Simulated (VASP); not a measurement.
Method: PBE GGA, VASP's PBE PAW potentials (set 64) (plane waves; VASP 6.6.1).

Input for VASP

**KPOINTS**
```
Regular mesh
0
G
 8 8 8
0 0 0
```

### KPOINTS_OPT
```
k-points along high-symmetry lines
6
Line-mode
Reciprocal
  0.000000   0.000000   0.000000 ! GAMMA
  0.000000   0.000000   0.500000 ! X

  0.000000   0.000000   0.500000 ! X
  0.250000   0.250000   0.250000 ! P

  0.250000   0.250000   0.250000 ! P
  0.000000   0.500000   0.000000 ! N

  0.000000   0.500000   0.000000 ! N
  0.000000   0.000000   0.000000 ! GAMMA

  0.000000   0.000000   0.000000 ! GAMMA
  0.500000   0.500000  -0.500000 ! M

  0.500000   0.500000  -0.500000 ! M
  0.299829   0.700171  -0.299829 ! S

 -0.299829   0.299829   0.299829 ! S_0
  0.000000   0.000000   0.000000 ! GAMMA

  0.000000   0.000000   0.500000 ! X
 -0.099659   0.099659   0.500000 ! R

  0.500000   0.500000  -0.099659 ! G
  0.500000   0.500000  -0.500000 ! M
```

INCAR:
```
SYSTEM = TiAl3
PREC = Accurate; ENCUT = 300; LREAL = F
LASPH = T
EDIFF = 1E-6; NELM = 100; ALGO = Normal
LMAXMIX = 4
ISMEAR = -1; SIGMA = 0.1
GGA = PE
ISIF = 2
LWAVE = F; LCHARG = F
```

**POSCAR**
```
TiAl3
1.0
 -1.9499000000   1.9499000000   4.3675680000
  1.9499000000  -1.9499000000   4.3675680000
  1.9499000000   1.9499000000  -4.3675680000
Ti Al
1 3
Cart
  0.0000000000   0.0000000000   0.0000000000
  0.0000000000   0.0000000000   4.3675680000
 -0.0000000000   1.9499000000   2.1837840000
  1.9499000000   0.0000000000   2.1837840000
```

POTCAR, in this order: Ti_sv Al (PBE.64 set). Program: vasp_std.

At this cut-off the stress carries a Pulay error, which pulls relaxed volumes low.

Predict the energy per atom (σ→0), pressure, band gap (over mesh and band path).

```json
{
 "energy per atom (σ→0)": "-497.2 kJ/mol of atoms",
 "band gap (over mesh and band path)": "none (metal, semimetal or under 0.01 eV)",
 "pressure": "-40.9 kbar"
}
```

### OSZICAR
```
...
DAV:  10    -0.206443787603E+02   -0.10657E-02   -0.83849E-03  2100   0.738E-01    0.245E-01
DAV:  11    -0.206430271992E+02    0.13516E-02   -0.10077E-02  2350   0.714E-01    0.336E-02
DAV:  12    -0.206430374652E+02   -0.10266E-04   -0.21731E-04  2024   0.125E-01    0.200E-02
DAV:  13    -0.206430348909E+02    0.25743E-05   -0.80392E-06  2144   0.288E-02    0.938E-03
DAV:  14    -0.206430338909E+02    0.99999E-06   -0.10155E-05  2106   0.225E-02    0.165E-03
DAV:  15    -0.206430338113E+02    0.79667E-07   -0.44878E-07  1012   0.659E-03
   1 F= -.20643034E+02 E0= -.20613685E+02  d E =-.586968E-01
       N       E                     dE             ncg
```

The structure comes from a computed database's TiAl3 entry; how it stands against other phases isn't given here. The cell was scaled from that entry's and not relaxed; it is stretched, hence the negative pressure. The electron count is odd and the run is not spin-polarised, which forces a metal.
